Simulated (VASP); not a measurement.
VASP runs on Na (bcc) share one base input (PBE GGA, plane waves, VASP's PBE PAW potentials (set 64)) and change the settings named in each case.

**KPOINTS**
```
kpoints
0
Gamma
 11 11 11
```

File POSCAR:
```
Na
1
   -2.1446520000     2.1693000000     2.1024810000
    2.1446520000    -2.1693000000     2.1024810000
    2.1446520000     2.1693000000    -2.1024810000
Na
1
Direct
  0.0000000000   0.0000000000   0.0000000000
```

### INCAR
```
SYSTEM = Na
PREC = Accurate
ENCUT = 400
EDIFF = 1E-6
NELM = 100
ALGO = Normal
LREAL = .FALSE.
LASPH = .TRUE.
ISMEAR = 1
SIGMA = 0.1
GGA = PE
LWAVE = .FALSE.
LCHARG = .FALSE.
ISIF = 2
```

POTCAR, in this order: Na_pv (PBE.64 set). Program: vasp_std.

```json
[
 {"change": "base run", "E(σ→0) (eV/atom)": "-1.3108", "−TS (eV)": "0.0002", "irreducible k-points": "216"},
 {"change": "KPOINTS 4×4×4 Monkhorst-Pack mesh", "E(σ→0) (eV/atom)": "-1.2906", "−TS (eV)": "-0.0033", "irreducible k-points": "17"},
 {"change": "KPOINTS 5×5×5 Monkhorst-Pack mesh", "E(σ→0) (eV/atom)": "-1.3055", "−TS (eV)": "-0.0019", "irreducible k-points": "27"},
 {"change": "KPOINTS 7×7×7 Monkhorst-Pack mesh", "E(σ→0) (eV/atom)": "-1.3098", "−TS (eV)": "-0.0001", "irreducible k-points": "64"},
 {"change": "KPOINTS 9×9×9 Monkhorst-Pack mesh", "E(σ→0) (eV/atom)": "(withheld)", "−TS (eV)": "(withheld)", "irreducible k-points": "125"}
]
```

Q: Complete the blanks.

A: 
- KPOINTS 9×9×9 Monkhorst-Pack mesh, E(σ→0) (eV/atom): -1.3130
- KPOINTS 9×9×9 Monkhorst-Pack mesh, −TS (eV): 0.0000

Left out are runs that ran out of time, are held back, or changed the cell or the kind of run, fixed moments of cells without a moment, rows past the twelfth, gaps on odd meshes, pressures of charged cells and columns that move by less than the noise.

The compound is Na in the bcc structure. The cell was not relaxed at this level, it is distorted from the ideal structure.
